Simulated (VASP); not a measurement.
Mg2TeS:

```
CELL_PARAMETERS angstrom
4.25000 0.00000 0.00000
-2.12500 3.68061 0.00000
0.00000 0.00000 6.92000
ATOMIC_POSITIONS crystal
Mg 0.33333 0.66667 0.50000
Mg 0.00000 0.00000 0.00000
Te 0.00000 0.00000 0.38500
S 0.33333 0.66667 0.86500
```

The cell was built by a generator and needn't be a form met in nature.

* Program: VASP 6.6.1
* Task: relaxation of cell and atoms
* Functional: PBE
* Potentials or basis: VASP PAW PBE potentials, release 64 (Mg, Te, S)
* Cutoff: 520 eV
* k mesh: 4 × 4 × 3
* Occupations: gaussian, width 0.15 eV
* Spin: no spin polarisation

At the start: pressure 3.9 GPa; volume 27.06 Å³/atom.

Question: How do energy, volume and symmetry change on relaxing?

Answer: Over 10 steps the energy falls by 112.5 meV/atom and the volume is 28.36 Å³/atom (+4.8 %); space group P3m1 (No. 156, to 0.05 Å).

Step by step:
| step | energy change (eV) | largest force (eV/Å) | pressure (GPa) | volume (Å³) |
| --- | --- | --- | --- | --- |
| 1 | 0.0000 | 1.5478 | 3.88 | 108.25 |
| 2 | -0.2771 | 0.8550 | -1.15 | 118.82 |
| 3 | -0.2827 | 0.7778 | -1.55 | 120.41 |
| 4 | -0.3793 | 0.5075 | -0.88 | 117.49 |
| 5 | -0.4381 | 0.3504 | 0.33 | 113.46 |
| 6 | -0.4386 | 0.3549 | 0.31 | 113.13 |
| 7 | -0.4491 | 0.0872 | -0.06 | 113.70 |
| 8 | -0.4493 | 0.0912 | -0.09 | 113.65 |
| 9 | -0.4493 | 0.0872 | -0.05 | 113.62 |
| 10 | -0.4500 | 0.0262 | -0.03 | 113.46 |

Final structure:
```yaml
crystal:
  lattice:
    - [4.32756, 0.00000, 0.00000]
    - [-2.16378, 3.74778, 0.00000]
    - [0.00000, 0.00000, 6.99544]
  atoms:
    - { symbol: Mg, position: [0.33333, 0.66667, 0.53052] }
    - { symbol: Mg, position: [0.00000, 0.00000, 0.96688] }
    - { symbol: Te, position: [0.00000, 0.00000, 0.37120] }
    - { symbol: S, position: [0.33333, 0.66667, 0.88140] }
```

Caveat: the k mesh is coarse (spacing up to 0.43 Å⁻¹), so the values aren't converged.

Run time: the PBE cell relaxation behind this (4 atoms in its input) took 28 s of wall time on one MPI rank of AMD EPYC 9R45 (Zen 5). Command: `mpirun -np 1 vasp_std > vasp.out`. The host was shared with other jobs.
